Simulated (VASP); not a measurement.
# Ti3Pd (Pm-3m) in VASP: single point with r2SCAN

Aim: the single point of Ti3Pd with r2SCAN.

Everything below comes from runs of VASP 6.6.1. Logs are shortened: lines on timing, memory, paths and dates and some standing lists are left out, and cuts for length are marked.

## Step 1: The cell of the first run

It takes space group Pm-3m (No. 221, cubic). Conventional cell: a = 4.098 Å, b = 4.098 Å, c = 4.098 Å, α = 90.00°, β = 90.00°, γ = 90.00°. Ti (site symmetry 4/mmm) has 8 Ti at 2.90 Å and 4 Pd at 2.90 Å within 3.8 Å. Within 3.8 Å of Pd (site symmetry m-3m) lie 12 Ti at 2.90 Å.

## Step 2: Single point, r2SCAN

POSCAR reads:

```
Ti3Pd
1.0
    4.0981780600      0.0000000000      0.0000000000
    0.0000000000      4.0981780600      0.0000000000
    0.0000000000      0.0000000000      4.0981780600
Ti Pd
3 1
Direct
    0.0000000000      0.5000000000      0.5000000000
    0.5000000000      0.0000000000      0.5000000000
    0.5000000000      0.5000000000      0.0000000000
    0.0000000000      0.0000000000      0.0000000000
```

INCAR.step1 reads:

```
  PREC = Accurate
  ENCUT = 550
  ISMEAR = -1
  SIGMA = 0.1
  LREAL = False
  LASPH = True
  NELM = 120
  NBANDS = 31
  GGA = PE
  ALGO = Normal
  EDIFF = 1E-5
  LWAVE = True
  LCHARG = False
  GGA_COMPAT = False
```

INCAR.step2 reads:

```
  PREC = Accurate
  ENCUT = 550
  EDIFF = 1E-6
  ISMEAR = -1
  SIGMA = 0.1
  LREAL = False
  LASPH = True
  NELM = 120
  ALGO = Normal
  ISIF = 2
  LWAVE = False
  LCHARG = False
  METAGGA = R2SCAN
  LMIXTAU = True
  NBANDS = 31
  ISTART = 1
  GGA_COMPAT = False
```

KPOINTS reads:

```
Automatic mesh
0
Gamma
  8 8 8
```

Potentials or basis: VASP PAW PBE potentials, release 64 (Ti_sv, Pd).

Launch:

```
$ cat potpaw_PBE.64/Ti_sv/POTCAR potpaw_PBE.64/Pd/POTCAR > POTCAR
$ cp INCAR.step1 INCAR
$ mpirun -np 1 vasp_std > vasp.out
$ cp INCAR.step2 INCAR
$ mpirun -np 1 vasp_std > vasp.out
```

OUTCAR:

```text
PREC = Accurate
   ENCUT = 550
   EDIFF = 1E-6
   ISMEAR = -1
   LREAL = False
   LASPH = True
   NELM = 120
   ISIF = 2
   METAGGA = R2SCAN
   ISTART = 1

 ion  position               nearest neighbor table
   1  0.000  0.500  0.500-   2 2.90   3 2.90   4 2.90   3 2.90   4 2.90   2 2.90   4 2.90   4 2.90
                             2 2.90   3 2.90   3 2.90   2 2.90
   2  0.500  0.000  0.500-   1 2.90   3 2.90   4 2.90   3 2.90   4 2.90   1 2.90   3 2.90   3 2.90
                             1 2.90   4 2.90   4 2.90   1 2.90
   3  0.500  0.500  0.000-   1 2.90   2 2.90   4 2.90   1 2.90   2 2.90   2 2.90   4 2.90   2 2.90
                             1 2.90   4 2.90   1 2.90   4 2.90
   4  0.000  0.000  0.000-   1 2.90   2 2.90   3 2.90   1 2.90   2 2.90   1 2.90   3 2.90   1 2.90
                             2 2.90   3 2.90   2 2.90   3 2.90

  LATTYP: Found a simple cubic cell.
 ALAT       =     4.0981780600

  Lattice vectors:

 A1 = (   4.0981780600,   0.0000000000,   0.0000000000)
 A2 = (   0.0000000000,   4.0981780600,   0.0000000000)
 A3 = (   0.0000000000,   0.0000000000,   4.0981780600)

Analysis of symmetry for initial positions (statically):
=====================================================================
 Subroutine PRICEL returns:
 Original cell was already a primitive cell.

 Routine SETGRP: Setting up the symmetry group for a
 simple cubic supercell.

 Subroutine GETGRP returns: Found 48 space group operations
 (whereof 48 operations were pure point group operations)
 out of a pool of 48 trial point group operations.

The static configuration has the point symmetry O_h .

Analysis of symmetry for dynamics (positions and initial velocities):
=====================================================================
 Subroutine PRICEL returns:
 Original cell was already a primitive cell.

 Routine SETGRP: Setting up the symmetry group for a
 simple cubic supercell.

 Subroutine GETGRP returns: Found 48 space group operations
 (whereof 48 operations were pure point group operations)
 out of a pool of 48 trial point group operations.

The dynamic configuration has the point symmetry O_h .

 Subroutine INISYM returns: Found 48 space group operations
 (whereof 48 operations are pure point group operations),
 and found     1 'primitive' translations

----------------------------------------------------------------------------------------

                                     Primitive cell

  volume of cell :      68.8292

  direct lattice vectors                    reciprocal lattice vectors
     4.098178060  0.000000000  0.000000000     0.244010872  0.000000000  0.000000000
[... 93 lines left out ...]
   NSW    =      0    number of steps for IOM
   IBRION =     -1    ionic relax: 0-MD 1-quasi-New 2-CG
   NFREE  =      0    steps in history (QN), initial steepest desc. (CG)
   ISIF   =      2    stress and relaxation
   ISYM   =      2    0-nonsym 1-usesym 2-fastsym
   POTIM  = 0.5000    time-step for ionic-motion
   TEBEG  =    0.0;   TEEND  =   0.0 temperature during run
   PSTRESS=    0.0 pullay stress
   NELECT =      46.0000    total number of electrons
   NUPDOWN=      -1.0000    fix difference up-down
   EMIN   =  10.00;   EMAX   =-10.00  energy-range for DOS
   EFERMI =   0.00;   METHOD = LEGACY
   ISMEAR =    -1;   SIGMA  =   0.10  broadening in eV -4-tet -1-fermi 0-gaus
   EFERMI_NEDOS =   21; number of points for ismear=-14 and -15
   IALGO  =     38    algorithm
   IMIX   =      4    mixing-type and parameters
     AMIX     =   0.40;   BMIX     =  1.00
     AMIX_MAG =   1.60;   BMIX_MAG =  1.00
  volume/ion in A,a.u.               =      17.21       116.12
  Fermi-wavevector in a.u.,A,eV,Ry     =   1.431320  2.704802 27.873926  2.048676
  Thomas-Fermi vector in A             =   2.551069
   LORBIT       =      0    0 simple, 1 ext, 2 COOP (PROOUT), +10 PAW based schemes
   METAGGA = R2SCAN    functional components
   LHFCALC =     F    Hartree Fock is set to
   AEXX    =    0.0000 exact exchange contribution
   IVDW    =     0    specifies the selected vdW correction
   LEPSILON=     F    determine dielectric tensor
   LRPA    =     F    only Hartree local field effects (RPA)
 non-spin polarized calculation
  energy-cutoff  :      550.00
  volume of cell :       68.83
 maximum number of plane-waves:      2040
 NGX is ok and might be reduce to    32
   NGX = 15   NGY = 15   NGZ = 15

 number of electron      46.0000018 magnetization

 Free energy of the ion-electron system (eV)
  ---------------------------------------------------
  ext. energy  EPLUGINS =         0.00000000
  ---------------------------------------------------
  free energy    TOTEN  =       -62.71789118 eV

  energy without entropy =      -62.51714458  energy(sigma->0) =      -62.61751788

 E-fermi :   8.4150     XC(G=0): -12.6884

 val. band max:        8.3970744731   @ k =   0.5000   0.5000   0.1250
 cond. band min:       8.4198313197   @ k =   0.5000   0.5000   0.2500
 fundamental gap:      0.0227568467
 Fermi energy:         8.4149705271

 k-point     1 :       0.0000    0.0000    0.0000
  band No.  band energies     occupation
      1     -50.8693      2.00000
      2     -50.7397      2.00000
      3     -50.7397      2.00000
      4     -26.2322      2.00000
      5     -26.2322      2.00000
      6     -26.2322      2.00000
[... 805 lines left out ...]
     30      10.5257      0.00000
     31      10.8275      0.00000

 [... further k-points ...]

------------------------ aborting loop because EDIFF is reached ----------------------------------------

  FORCE on cell =-STRESS in cart. coord.  units (eV):
  Direction    XX          YY          ZZ          XY          YZ          ZX
  --------------------------------------------------------------------------------------
  -------------------------------------------------------------------------------------
  Total       -2.8489944     -2.8489944     -2.8489944     -0.0000000     -0.0000000      0.0000000
  in kB      -66.3177378    -66.3177378    -66.3177378     -0.0000000     -0.0000000      0.0000000
  external PRESSURE =     -66.3177378 kB  Pullay stress =       0.0000000 kB

 VOLUME and BASIS-vectors are now :
 -----------------------------------------------------------------------------
  energy-cutoff  :      550.00
  volume of cell :       68.83
      direct lattice vectors                 reciprocal lattice vectors
     4.098178060  0.000000000  0.000000000     0.244010872  0.000000000  0.000000000
     0.000000000  4.098178060  0.000000000     0.000000000  0.244010872  0.000000000
     0.000000000  0.000000000  4.098178060     0.000000000  0.000000000  0.244010872

 POSITION                                       TOTAL-FORCE (eV/Angst)
 -----------------------------------------------------------------------------------
      0.00000      2.04909      2.04909         0.000000      0.000000      0.000000
      2.04909      0.00000      2.04909         0.000000      0.000000      0.000000
      2.04909      2.04909      0.00000         0.000000      0.000000      0.000000
      0.00000      0.00000      0.00000         0.000000      0.000000      0.000000
 -----------------------------------------------------------------------------------
    total drift:                                0.000000     -0.000000     -0.000000

  FREE ENERGIE OF THE ION-ELECTRON SYSTEM (eV)
  ---------------------------------------------------
  free  energy   TOTEN  =       -62.7178911830 eV

  energy  without entropy=      -62.5171445832  energy(sigma->0) =      -62.61751788
```

OUTCAR.step1:

```text
PREC = Accurate
   ENCUT = 550
   ISMEAR = -1
   LREAL = False
   LASPH = True
   NELM = 120
[... 1047 lines left out ...]
      2.04909      0.00000      2.04909         0.000000      0.000000      0.000000
      2.04909      2.04909      0.00000         0.000000      0.000000      0.000000
      0.00000      0.00000      0.00000         0.000000      0.000000      0.000000
 -----------------------------------------------------------------------------------
    total drift:                                0.000000     -0.000000     -0.000000

  FREE ENERGIE OF THE ION-ELECTRON SYSTEM (eV)
  ---------------------------------------------------
  free  energy   TOTEN  =       -29.6705742012 eV

  energy  without entropy=      -29.4377570676  energy(sigma->0) =      -29.55416563
```

Run time: 3 min. Hardware: 1 thread of Intel Xeon 8481C, shared host; peak memory 0.23 GiB.

Results:

```
Free energy            : -62.7179 eV
Pressure               : -6.6 GPa
Band gap on the k mesh : zero (bands 23 and 24 overlap by 0.79 eV)
```

Levels at points of the mesh, in eV from the Fermi level:
| k point | band 20 | band 21 | band 22 | band 23 | band 24 | band 25 | band 26 | band 27 |
| --- | --- | --- | --- | --- | --- | --- | --- | --- |
| (0.00, 0.00, 0.00) | -0.31 | -0.31 | -0.31 | 0.71 | 0.71 | 2.52 | 2.52 | 2.52 |
| (0.50, 0.00, 0.00) | -1.70 | -0.70 | -0.64 | -0.64 | 0.89 | 0.89 | 1.26 | 1.40 |
| (0.50, 0.50, 0.00) | -2.41 | -1.22 | -0.65 | -0.46 | -0.04 | -0.04 | 1.20 | 1.20 |
| (0.50, 0.50, 0.50) | -0.70 | -0.70 | 0.29 | 0.29 | 0.29 | 0.47 | 0.80 | 0.80 |

Caveat: the cell stands under tension; the PAW data sets were made with another functional, which shifts forces and pressure a little.

The gap in the log of VASP goes by the Fermi energy; the results here count the filled bands.